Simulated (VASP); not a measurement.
An input for Quantum ESPRESSO's pw.x (written as the equivalent of a VASP run, and not itself run):

```
&CONTROL
  calculation = 'scf'
  pseudo_dir = './pseudo'
  outdir = './out'
  tprnfor = .true.
  tstress = .true.
/
&SYSTEM
  ibrav = 0
  nat = 3
  ntyp = 2
  ecutwfc = 76
  occupations = 'smearing'
  smearing = 'methfessel-paxton'
  degauss = 0.00735
  input_dft = 'pbe'
/
&ELECTRONS
  conv_thr = 7.3e-09
  electron_maxstep = 100
/
ATOMIC_SPECIES
  Zr 91.224 Zr.upf
  B 10.810 B.upf
CELL_PARAMETERS angstrom
     1.5846316   -2.7446630    0.0000000
     1.5846316    2.7446630   -0.0000000
    -0.0000000   -0.0000000    3.5469256
ATOMIC_POSITIONS crystal
  Zr  -0.0078883  0.9921117  0.0000000
  B    0.3333330  0.6666670  0.5000000
  B    0.6666670  0.3333330  0.5000000
K_POINTS automatic
  10 10 8 0 0 0
```

### Question
Translate this input to VASP (INCAR, KPOINTS, POSCAR, choice of POTCAR).

### Answer
Several could match; the one computed here: 
**KPOINTS**
```
Automatic mesh
0
Gamma
10 10 8
0 0 0
```

### INCAR
```
ALGO = Normal
EDIFF = 1E-7
ENCUT = 600
GGA = PE
ISIF = 2
ISMEAR = 1
LASPH = .TRUE.
LCHARG = .FALSE.
LMAXMIX = 4
LREAL = .FALSE.
LWAVE = .FALSE.
NELM = 100
PREC = Accurate
SIGMA = 0.1
SYSTEM = ZrB2
```

POSCAR:
```
ZrB2
1
    1.5846316266    -2.7446629582     0.0000000000
    1.5846316266     2.7446629582    -0.0000000000
   -0.0000000000    -0.0000000000     3.5469256300
Zr B
1 2
Direct
 -0.0078882687   0.9921117313   0.0000000000
  0.3333330000   0.6666670000   0.5000000000
  0.6666670000   0.3333330000   0.5000000000
```

POTCAR, in this order: Zr_sv B (PBE.64 set). Program: vasp_std.

What does not carry over: the potentials are each code's own (VASP's PAW set, PseudoDojo norm-conserving files in pw.x), so ENCUT and ecutwfc are chosen apart and not converted; conv_thr bounds pw.x's estimated SCF error, while EDIFF bounds the energy change between steps.

The compound is ZrB2 in the AlB2 type structure. This cell was strained or had an atom moved on purpose.
